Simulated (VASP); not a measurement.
# Ru4Rh3 (an interface model) in VASP: relaxation of the atoms with PBE

Aim: the relaxation of the atoms of Ru4Rh3 (an interface model) with PBE.

All numbers are computed with VASP 6.6.1; they aren't measurements. Logs are shortened: lines on timing, memory, paths and dates and some standing lists are left out, and cuts for length are marked.

### Step 1. The structure

The cell holds a interface, 7 atoms: a = 2.719 Å, b = 2.719 Å, c = 25.632 Å, α = 90.00°, β = 90.00°, γ = 120.00°.

The cell was built by a generator and needn't be a form met in nature.

### Step 2. Relaxation of the atoms, PBE

The input, INCAR:

```
PREC = Accurate
ENCUT = 520
EDIFF = 1E-7
ISMEAR = 1
SIGMA = 0.1
LREAL = F
LASPH = T
NELM = 120
ALGO = Normal
ISIF = 2
LWAVE = F
LCHARG = F
LDIPOL = T
IDIPOL = 3
DIPOL = 0.5 0.5 0.497
GGA = PE
IBRION = 2
NSW = 90
EDIFFG = -0.02
KPAR = 2
```

The input, KPOINTS:

```
Automatic mesh
0
Gamma
  14 14 1
```

The input, POSCAR:

```
Ru4Rh3
1.0
    2.7193470000      0.0000000000      0.0000000000
   -1.3596735000      2.3550235400      0.0000000000
    0.0000000000      0.0000000000     25.6324044400
Ru Rh
4 3
Selective dynamics
Direct
    0.3333330000      0.6666670000      0.2340787000  F F F
    0.6666670000      0.3333330000      0.3178860200  T T T
    0.3333330000      0.6666670000      0.4016933400  T T T
    0.6666670000      0.3333330000      0.4855006500  T T T
    0.6666670000      0.3333330000      0.5947373800  T T T
    0.3333340000      0.6666660000      0.6803273600  T T T
    0.0000000000      1.0000000000      0.7659213000  T T T
```

Potentials or basis: VASP PAW PBE potentials, release 64 (Ru_pv, Rh_pv).

Launch:

```sh
> cat potpaw_PBE.64/Ru_pv/POTCAR potpaw_PBE.64/Rh_pv/POTCAR > POTCAR
> mpirun -np 2 vasp_std > vasp.out
```

OUTCAR:

```text
PREC = Accurate
   ENCUT = 520
   EDIFF = 1E-7
   ISMEAR = 1
   LREAL = F
   LASPH = T
   NELM = 120
   ISIF = 2
   GGA = PE
   IBRION = 2
   NSW = 90
   EDIFFG = -0.02

 ion  position               nearest neighbor table
   1  0.333  0.667  0.234-   2 2.66   2 2.66   2 2.66
   2  0.667  0.333  0.318-   3 2.66   1 2.66   3 2.66   1 2.66   3 2.66   1 2.66
   3  0.333  0.667  0.402-   4 2.66   4 2.66   2 2.66   2 2.66   4 2.66   2 2.66
   4  0.667  0.333  0.486-   3 2.66   3 2.66   3 2.66   5 2.80
   5  0.667  0.333  0.595-   6 2.70   6 2.70   6 2.70   4 2.80
   6  0.333  0.667  0.680-   5 2.70   5 2.70   5 2.70   7 2.70   7 2.70   7 2.70
   7  0.000  0.000  0.766-   6 2.70   6 2.70   6 2.70

  LATTYP: Found a hexagonal cell.
 ALAT       =     2.7193470000
 C/A-ratio  =     9.4259410219

  Lattice vectors:

 A1 = (   2.7193470000,   0.0000000000,   0.0000000000)
 A2 = (  -1.3596735000,   2.3550235400,   0.0000000000)
 A3 = (   0.0000000000,   0.0000000000,  25.6324044400)

Analysis of symmetry for initial positions (statically):
=====================================================================
 Subroutine PRICEL returns:
 Original cell was already a primitive cell.

 Routine SETGRP: Setting up the symmetry group for a
 hexagonal supercell.

 Subroutine GETGRP returns: Found  6 space group operations
 (whereof  6 operations were pure point group operations)
 out of a pool of 24 trial point group operations.

The static configuration has the point symmetry C_3v.

Analysis of symmetry for dynamics (positions and initial velocities):
=====================================================================
 Subroutine PRICEL returns:
 Original cell was already a primitive cell.

 Routine SETGRP: Setting up the symmetry group for a
 hexagonal supercell.

 Subroutine GETGRP returns: Found  6 space group operations
 (whereof  6 operations were pure point group operations)
 out of a pool of 24 trial point group operations.

The dynamic configuration has the point symmetry C_3v.

Analysis of constrained symmetry for selective dynamics:
=====================================================================
 Subroutine PRICEL returns:
 Original cell was already a primitive cell.

 Routine SETGRP: Setting up the symmetry group for a
 hexagonal supercell.

 Subroutine GETGRP returns: Found  6 space group operations
 (whereof  6 operations were pure point group operations)
 out of a pool of 24 trial point group operations.

The constrained configuration has the point symmetry C_3v.

 Subroutine INISYM returns: Found  6 space group operations
 (whereof  6 operations are pure point group operations),
 and found     1 'primitive' translations

----------------------------------------------------------------------------------------

                                     Primitive cell

  volume of cell :     164.1532

  direct lattice vectors                    reciprocal lattice vectors
     2.719347000  0.000000000  0.000000000     0.367735342  0.212312103  0.000000000
    -1.359673500  2.355023540  0.000000000     0.000000000  0.424624206  0.000000000
     0.000000000  0.000000000 25.632404440     0.000000000  0.000000000  0.039013117

  length of vectors
     2.719347000  2.719346962 25.632404440     0.424624200  0.424624206  0.039013117

  position of ions in fractional coordinates (direct lattice)
     0.333333000  0.666667000  0.234078700
     0.666667000  0.333333000  0.317886020
     0.333333000  0.666667000  0.401693340
     0.666667000  0.333333000  0.485500650
     0.666667000  0.333333000  0.594737380
     0.333334000  0.666666000  0.680327360
     0.000000000  0.000000000  0.765921300

  ion indices of the primitive-cell ions
   primitive index   ion index
                 1           1
                 2           2
                 3           3
                 4           4
                 5           5
                 6           6
                 7           7

----------------------------------------------------------------------------------------

 KPOINTS: Automatic mesh

Automatic generation of k-mesh.
 Grid dimensions read from file:
 generate k-points for:   14   14    1

 Generating k-lattice:

  Cartesian coordinates                     Fractional coordinates (reciprocal lattice)
     0.026266810  0.015165150  0.000000000     0.071428571  0.000000000  0.000000000
     0.000000000  0.030330300  0.000000000     0.000000000  0.071428571  0.000000000
     0.000000000  0.000000000  0.039013117     0.000000000  0.000000000  1.000000000

  Length of vectors
     0.030330300  0.030330300  0.039013117

  Shift w.r.t. Gamma in fractional coordinates (k-lattice)
     0.000000000  0.000000000  0.000000000

 Subroutine IBZKPT returns following result:
 ===========================================

 Found     24 irreducible k-points:

 Following reciprocal coordinates:
            Coordinates               Weight
  0.000000  0.000000  0.000000      1.000000
  0.071429  0.000000  0.000000      6.000000
  0.142857  0.000000  0.000000      6.000000
  0.214286  0.000000  0.000000      6.000000
  0.285714  0.000000  0.000000      6.000000
  0.357143  0.000000  0.000000      6.000000
[... 16 lines left out ...]
  0.285714  0.285714  0.000000      6.000000
  0.357143  0.285714  0.000000      6.000000
   k-points           NKPTS =     24   k-points in BZ     NKDIM =     24   number of bands    NBANDS=     60
   number of dos      NEDOS =    301   number of ions     NIONS =      7
   total plane-waves  NPLWV =  76800
   dimension x,y,z NGX =    20 NGY =   20 NGZ =  192
   dimension x,y,z NGXF=    40 NGYF=   40 NGZF=  384
   ions per type =               4   3
   NGX,Y,Z   is equivalent  to a cutoff of  12.23, 12.23, 12.45 a.u.
   NGXF,Y,Z  is equivalent  to a cutoff of  24.45, 24.45, 24.91 a.u.
 SYSTEM =  unknown system
   PREC   = accura    normal or accurate (medium, high low for compatibility)
   ISTART =      0    job   : 0-new  1-cont  2-samecut
   ICHARG =      2    charge: 1-file 2-atom 10-const
   ISPIN  =      1    spin polarized calculation?
   LNONCOLLINEAR =      F non collinear calculations
   LSORBIT =      F    spin-orbit coupling
   LASPH  =      T    aspherical Exc in radial PAW
   ENCUT  =  520.0 eV  38.22 Ry    6.18 a.u.   5.06  5.06 47.66*2*pi/ulx,y,z
   NELM   =    120;   NELMIN=  2; NELMDL= -5     # of ELM steps
   EDIFF  = 0.1E-06   stopping-criterion for ELM
   LREAL  =      F    real-space projection
   EDIFFG = -.2E-01   stopping-criterion for IOM
   NSW    =     90    number of steps for IOM
   IBRION =      2    ionic relax: 0-MD 1-quasi-New 2-CG
   NFREE  =      1    steps in history (QN), initial steepest desc. (CG)
   ISIF   =      2    stress and relaxation
   ISYM   =      2    0-nonsym 1-usesym 2-fastsym
   POTIM  = 0.5000    time-step for ionic-motion
   TEBEG  =    0.0;   TEEND  =   0.0 temperature during run
   PSTRESS=    0.0 pullay stress
   NELECT =     101.0000    total number of electrons
   NUPDOWN=      -1.0000    fix difference up-down
   EMIN   =  10.00;   EMAX   =-10.00  energy-range for DOS
   EFERMI =   0.00;   METHOD = LEGACY
   ISMEAR =     1;   SIGMA  =   0.10  broadening in eV -4-tet -1-fermi 0-gaus
   EFERMI_NEDOS =   21; number of points for ismear=-14 and -15
   IALGO  =     38    algorithm
   IMIX   =      4    mixing-type and parameters
     AMIX     =   0.40;   BMIX     =  1.00
     AMIX_MAG =   1.60;   BMIX_MAG =  1.00
  volume/ion in A,a.u.               =      23.45       158.25
  Fermi-wavevector in a.u.,A,eV,Ry     =   1.392405  2.631264 26.378859  1.938791
  Thomas-Fermi vector in A             =   2.516151
   LORBIT       =      0    0 simple, 1 ext, 2 COOP (PROOUT), +10 PAW based schemes
   GGA     = PE    functional components
   LHFCALC =     F    Hartree Fock is set to
   AEXX    =    0.0000 exact exchange contribution
   IVDW    =     0    specifies the selected vdW correction
   LEPSILON=     F    determine dielectric tensor
   LRPA    =     F    only Hartree local field effects (RPA)
 conjugate gradient relaxation of ions
 non-spin polarized calculation
 Methfessel and Paxton  Order N= 1 SIGMA  =   0.10
  energy-cutoff  :      520.00
  volume of cell :      164.15
 maximum number of plane-waves:      4457
   NGX = 11   NGY = 11   NGZ = 95

--------------------------------------- Ionic step        1  -------------------------------------------

 number of electron     101.0000015 magnetization

 Free energy of the ion-electron system (eV)
  ---------------------------------------------------
  ext. energy  EPLUGINS =         0.00000000
  ---------------------------------------------------
  free energy    TOTEN  =       -56.04864781 eV

  energy without entropy =      -56.04584145  energy(sigma->0) =      -56.04771236

------------------------ aborting loop because EDIFF is reached ----------------------------------------

  FORCE on cell =-STRESS in cart. coord.  units (eV):
  Direction    XX          YY          ZZ          XY          YZ          ZX
  --------------------------------------------------------------------------------------
  -------------------------------------------------------------------------------------
  Total       -5.4989198     -5.4989196     -7.2730679      0.0000000     -0.0000000      0.0000000
  in kB      -53.6708825    -53.6708805    -70.9870281      0.0000000     -0.0000000      0.0000000
  external PRESSURE =     -59.4429304 kB  Pullay stress =       0.0000000 kB
[... 104 lines left out ...]
  FREE ENERGIE OF THE ION-ELECTRON SYSTEM (eV)
  ---------------------------------------------------
  free  energy   TOTEN  =       -56.1164934088 eV

  energy  without entropy=      -56.1104347112  energy(sigma->0) =      -56.11447384

 vacuum level on the upper side and lower side of the slab       (xc-potential included)         0.024        -0.166

 dipolmoment           0.000000      0.000000     -0.001518 electrons x Angstroem

[... ionic steps 4 to 15 ...]

--------------------------------------- Ionic step       16  -------------------------------------------

 number of electron     101.0000013 magnetization

------------------------ aborting loop because EDIFF is reached ----------------------------------------

  FORCE on cell =-STRESS in cart. coord.  units (eV):
  Direction    XX          YY          ZZ          XY          YZ          ZX
  --------------------------------------------------------------------------------------
  -------------------------------------------------------------------------------------
  Total       -3.8147906     -3.8147905     -0.4951255      0.0000000     -0.0000000      0.0000000
  in kB      -37.2333456    -37.2333442     -4.8325528      0.0000000     -0.0000000      0.0000000
  external PRESSURE =     -26.4330809 kB  Pullay stress =       0.0000000 kB
[... 67 lines left out ...]
  energy  without entropy=      -56.2900326434  energy(sigma->0) =      -56.29360165

--------------------------------------- Ionic step       18  -------------------------------------------

 number of electron     101.0000014 magnetization

 dipolmoment           0.000000      0.000000      0.004654 electrons x Angstroem

 Free energy of the ion-electron system (eV)
  ---------------------------------------------------
  ext. energy  EPLUGINS =         0.00000000
  ---------------------------------------------------
  free energy    TOTEN  =       -56.29550010 eV

  energy without entropy =      -56.29023816  energy(sigma->0) =      -56.29374612

 E-fermi :   5.1343     XC(G=0):  -9.0718

 val. band max:        5.1318335875   @ k =   0.2857   0.2857   0.0000
 cond. band min:       5.1398722522   @ k =   0.1429   0.0714   0.0000
 fundamental gap:      0.0080386648
 Fermi energy:         5.1342967373

 k-point     1 :       0.0000    0.0000    0.0000
  band No.  band energies     occupation
      1     -41.7624      2.00000
      2     -41.3396      2.00000
      3     -41.2897      2.00000
      4     -41.2896      2.00000
      5     -41.1095      2.00000
      6     -41.1095      2.00000
[... 1501 lines left out ...]
     59      11.9716      0.00000
     60      12.2396      0.00000

------------------------ aborting loop because EDIFF is reached ----------------------------------------

 vacuum level on the upper side and lower side of the slab       (xc-potential included)        -0.089        -0.268

  FORCE on cell =-STRESS in cart. coord.  units (eV):
  Direction    XX          YY          ZZ          XY          YZ          ZX
  --------------------------------------------------------------------------------------
  -------------------------------------------------------------------------------------
  Total       -3.7780911     -3.7780909     -0.4505272      0.0000000     -0.0000000      0.0000000
  in kB      -36.8751485    -36.8751472     -4.3972627      0.0000000     -0.0000000      0.0000000
  external PRESSURE =     -26.0491861 kB  Pullay stress =       0.0000000 kB

 VOLUME and BASIS-vectors are now :
 -----------------------------------------------------------------------------
  energy-cutoff  :      520.00
  volume of cell :      164.15
      direct lattice vectors                 reciprocal lattice vectors
     2.719347000  0.000000000  0.000000000     0.367735342  0.212312103  0.000000000
    -1.359673500  2.355023540  0.000000000     0.000000000  0.424624206  0.000000000
     0.000000000  0.000000000 25.632404440     0.000000000  0.000000000  0.039013117
[... 13 lines left out ...]
  FREE ENERGIE OF THE ION-ELECTRON SYSTEM (eV)
  ---------------------------------------------------
  free  energy   TOTEN  =       -56.2955000990 eV

  energy  without entropy=      -56.2902381567  energy(sigma->0) =      -56.29374612

 reached required accuracy - stopping structural energy minimisation

 vacuum level on the upper side and lower side of the slab        10.148         9.966
```

It took 1.7 h on 2 MPI ranks of Intel Xeon Platinum 8175M at 2.50GHz (Skylake/Cascade Lake), shared host; peak memory 0.38 GiB.

What came out:

```
Free energy               : -56.2955 eV
Energy gained by relaxing : 35.3 meV/atom
Ionic steps               : 18
Band gap on the k mesh    : none (metal or under the smearing width)
```

Step by step:
| step | energy change (eV) | largest force (eV/Å) | pressure (GPa) |
| --- | --- | --- | --- |
| 1 | 0.0000 | 0.6682 | -5.94 |
| 2 | -0.0392 | 0.5313 | -6.20 |
| 3 | -0.0678 | 0.6186 | -6.40 |
| 4 | -0.0980 | 0.4727 | -6.54 |
| 5 | -0.1098 | 0.5855 | -6.55 |
| 6 | -0.1384 | 0.7713 | -6.29 |
| 7 | -0.1472 | 0.9146 | -5.95 |
| 8 | -0.1672 | 0.8180 | -5.44 |
| 9 | -0.1763 | 0.6929 | -4.73 |
| 10 | -0.1923 | 0.5749 | -4.51 |
| 11 | -0.2108 | 0.3920 | -3.73 |
| 12 | -0.2274 | 0.3746 | -3.47 |
| 13 | -0.2366 | 0.4116 | -3.04 |
| 14 | -0.2461 | 0.1056 | -2.66 |
| 15 | -0.2462 | 0.1119 | -2.70 |
| 16 | -0.2467 | 0.0650 | -2.64 |
| 17 | -0.2467 | 0.0532 | -2.62 |
| 18 | -0.2469 | 0.0413 | -2.60 |

Final structure:
```
Ru Rh
1.0
     2.71935    0.00000    0.00000
    -1.35967    2.35502    0.00000
     0.00000    0.00000   25.63240
Ru Rh
4 3
Direct
  0.33333 0.66667 0.23408
  0.66667 0.33333 0.31536
  0.33333 0.66667 0.39881
  0.66667 0.33333 0.48165
  0.66667 0.33333 0.57861
  0.33333 0.66667 0.66366
  0.00000 0.00000 0.74861
```
